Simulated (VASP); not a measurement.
These are PBEsol GGA, VASP's PBE PAW potentials (set 64) (plane waves; VASP) values and carry that method's errors.

VASP input:

**POSCAR**
```
ZrO2(111) slab
1
    3.5829763117     0.0000000000     0.0000000000
   -1.7914881558     3.1029483910     0.0000000000
    0.0000000000     0.0000000000    26.6344437240
O Zr
8 4
Direct
  0.3333330000   0.6666670000   0.3069015454
  0.0000000000   1.0000000000   0.4167088737
  0.6666670000   0.3333330000   0.3640182766
  0.6666670000   0.3333330000   0.5279230914
  0.3333330000   0.6666670000   0.4720769086
  0.3333330000   0.6666670000   0.6359817234
  1.0000000000   0.0000000000   0.5832911263
  0.6666670000   0.3333330000   0.6930984546
  1.0000000000   0.0000000000   0.3364589818
  0.6666670000   0.3333330000   0.4445813906
  0.3333330000   0.6666670000   0.5554186094
  1.0000000000   0.0000000000   0.6635410182
```

**INCAR**
```
ALGO  =  Normal
DIPOL  =  0.5 0.5 0.5
EDIFF  =  1E-6
ENCUT  =  450
GGA  =  PS
IDIPOL  =  3
ISMEAR  =  0
LASPH  =  .True.
LCHARG  =  .False.
LDIPOL  =  .True.
LMAXMIX  =  4
LORBIT  =  11
LREAL  =  .False.
LVHAR  =  .True.
LWAVE  =  .False.
NELM  =  100
NELMIN  =  4
PREC  =  Normal
SIGMA  =  0.05
SYSTEM  =  ZrO2(111) slab
```

File KPOINTS:
```
K-points
0
G
  7 7 1
0 0 0
```

POTCAR, in this order: O Zr_sv (PBE.64 set). Program: vasp_std. Read from the step before: WAVECAR.

What VASP printed:

OSZICAR:
```
       N       E                     dE             d eps       ncg     rms          rms(c)
DAV:   1    -0.118357836085E+03   -0.11836E+03   -0.19886E-05  1072   0.288E-02    0.705E-03
DAV:   2    -0.118357834501E+03    0.15841E-05   -0.11280E-05  1016   0.202E-02    0.218E-03
DAV:   3    -0.118357834366E+03    0.13506E-06   -0.11606E-06   496   0.639E-03    0.136E-03
DAV:   4    -0.118357834368E+03   -0.23083E-08   -0.46751E-07   480   0.329E-03
   1 F= -.11835783E+03 E0= -.11835783E+03  d E =-.428948E-18
```

File OUTCAR:
```
------------------------ aborting loop because EDIFF is reached ----------------------------------------
  FORCE on cell =-STRESS in cart. coord.  units (eV):
  Direction    XX          YY          ZZ          XY          YZ          ZX
  --------------------------------------------------------------------------------------
  Total       -8.7101058     -8.7101052     -1.6522371     -0.0000000      0.0000000      0.0000000
  in kB      -47.1272277    -47.1272242     -8.9396567     -0.0000000      0.0000000      0.0000000
  external PRESSURE =     -34.3980362 kB  Pullay stress =       0.0000000 kB
  volume of cell :      296.12
      direct lattice vectors                 reciprocal lattice vectors
     3.582976312  0.000000000  0.000000000     0.279097575  0.161137066  0.000000000
    -1.791488156  3.102948391  0.000000000     0.000000000  0.322274132  0.000000000
     0.000000000  0.000000000 26.634443724     0.000000000  0.000000000  0.037545368
 POSITION                                       TOTAL-FORCE (eV/Angst)
 -----------------------------------------------------------------------------------
     -0.00000      2.06863      8.17415        -0.000000      0.000000      0.026284
      0.00000      0.00000     11.09881        -0.000000      0.000000      0.001656
      1.79149      1.03432      9.69542        -0.000000      0.000000     -0.000786
      1.79149      1.03432     14.06094         0.000000      0.000000      0.009841
     -0.00000      2.06863     12.57351         0.000000     -0.000000     -0.009841
     -0.00000      2.06863     16.93902         0.000000     -0.000000      0.000786
      0.00000      0.00000     15.53563        -0.000000     -0.000000     -0.001656
      1.79149      1.03432     18.46029         0.000000     -0.000000     -0.026284
      0.00000      0.00000      8.96140        -0.000000      0.000000      0.017075
      1.79149      1.03432     11.84118         0.000000     -0.000000     -0.014199
     -0.00000      2.06863     14.79327        -0.000000      0.000000      0.014199
      0.00000      0.00000     17.67305        -0.000000      0.000000     -0.017075
 -----------------------------------------------------------------------------------
    total drift:                                0.000000      0.000000      0.000000
  FREE ENERGIE OF THE ION-ELECTRON SYSTEM (eV)
  ---------------------------------------------------
  free  energy   TOTEN  =      -118.3578343680 eV

  energy  without entropy=     -118.3578343680  energy(sigma->0) =     -118.35783437

 total charge

# of ion       s       p       d       tot
------------------------------------------
    1        1.565   3.435   0.000   5.001
    2        1.570   3.531   0.000   5.101
    3        1.571   3.533   0.000   5.103
    4        1.569   3.524   0.000   5.093
    5        1.569   3.524   0.000   5.093
    6        1.571   3.533   0.000   5.103
    7        1.570   3.531   0.000   5.101
    8        1.565   3.435   0.000   5.001
    9        2.168   6.035   1.318   9.522
   10        2.175   6.054   1.341   9.570
   11        2.175   6.054   1.341   9.570
   12        2.168   6.035   1.318   9.522
--------------------------------------------------
tot         21.237  52.225   5.319  78.781
```
(Selected blocks of OUTCAR.)

File OUTCAR:
```
 val. band max:       -0.7860786382   @ k =   0.4286  -0.0000   0.0000

 cond. band min:       2.7879828494   @ k =   0.0000   0.0000   0.0000


 Fermi energy:        -0.4834109081

 k-point     1 :       0.0000    0.0000    0.0000
  band No.  band energies     occupation
      1     -48.6022      2.00000
      2     -48.5790      2.00000
      3     -48.4849      2.00000
      4     -48.4843      2.00000
      5     -27.1494      2.00000
      6     -26.9533      2.00000
      7     -26.6560      2.00000
      8     -26.5432      2.00000
      9     -26.5432      2.00000
     10     -26.5087      2.00000
     11     -26.5087      2.00000
     12     -26.5051      2.00000
     13     -26.3314      2.00000
     14     -26.3314      2.00000
     15     -26.3309      2.00000
     16     -26.3309      2.00000
     17     -18.7323      2.00000
     18     -18.2302      2.00000
     19     -17.6622      2.00000
     20     -17.5887      2.00000
     21     -16.7549      2.00000
     22     -16.5227      2.00000
     23     -15.8092      2.00000
     24     -15.8048      2.00000
     25      -5.9503      2.00000
     26      -5.9503      2.00000
     27      -5.7540      2.00000
     28      -5.5415      2.00000
     29      -5.5414      2.00000
     30      -4.8424      2.00000
     31      -4.8424      2.00000
     32      -4.8419      2.00000
     33      -4.7757      2.00000
     34      -4.7757      2.00000
     35      -3.7832      2.00000
     36      -3.0449      2.00000
     37      -2.5172      2.00000
     38      -2.3261      2.00000
     39      -2.3260      2.00000
     40      -2.0233      2.00000
     41      -1.8906      2.00000
     42      -1.8906      2.00000
     43      -1.8055      2.00000
     44      -1.5160      2.00000
     45      -1.2299      2.00000
     46      -1.2299      2.00000
     47      -1.1073      2.00000
     48      -1.1072      2.00000
     49       2.7880      0.00000
     50       2.7880      0.00000
     51       3.1703      0.00000
...
```

At this cut-off the stress carries a Pulay error, which pulls relaxed volumes low.

The cell is a thin slab with vacuum, built from ZrO2 (fluorite, the high-temperature cubic form, which is unstable at 0 K; the monoclinic form is the stable one): (111) face.
